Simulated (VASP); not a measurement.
Level of theory: PBEsol GGA, VASP's PBE PAW potentials (set 64) (plane waves; VASP). For the first row: Settings: 400 eV cut-off, 14×14×14 Γ-centred mesh, tetrahedra with Blöchl corrections, potentials Rh_pv Ge_d.

```tsv
system	energy (eV/atom)
GeRh (hypothetical crystal, relaxed from the NbAs structure, space group I4_1md)	-6.9943
Rh (fcc)	-8.1373
Ge (diamond)	-4.9367
```

The references are the elements' solids at the same level; no temperature or zero-point terms are added.

Problem. What is the formation energy per atom of GeRh in this hypothetical structure?

Solution. The references average (2×(-8.1373) + 2×(-4.9367))/4 = -6.5370 eV, so the formation energy is -6.9943 − (-6.5370) = -0.457 eV/atom.
